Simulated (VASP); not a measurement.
Input:

```
W2C
1.0
    3.07005     0.00000     0.00000
   -1.53503     2.65874     0.00000
    0.00000     0.00000     4.67843
W C
2 1
Direct
  0.33333   0.66667   0.74633
  0.66667   0.33333   0.25367
  0.00000   0.00000   0.00000
```

These are PBE GGA, VASP's PBE PAW potentials (set 64) (plane waves; VASP) values and carry that method's errors. Numerical set-up: 400 eV cut-off, 8×8×5 Γ-centred mesh, Gaussian smearing of 0.10 eV, potentials W_sv C.

At this cut-off the stress carries a Pulay error, which pulls relaxed volumes low.

Question: Give the stress tensor in GPa (positive for a compressed cell).

Answer: 
```
-1.02   0.00   0.00
 0.00  -1.02   0.00
 0.00   0.00  -3.10
```
The pressure is its mean diagonal, -1.71 GPa.

The structure comes from a computed database's W2C entry; how it stands against other phases isn't given here. The cell was not relaxed at this level.
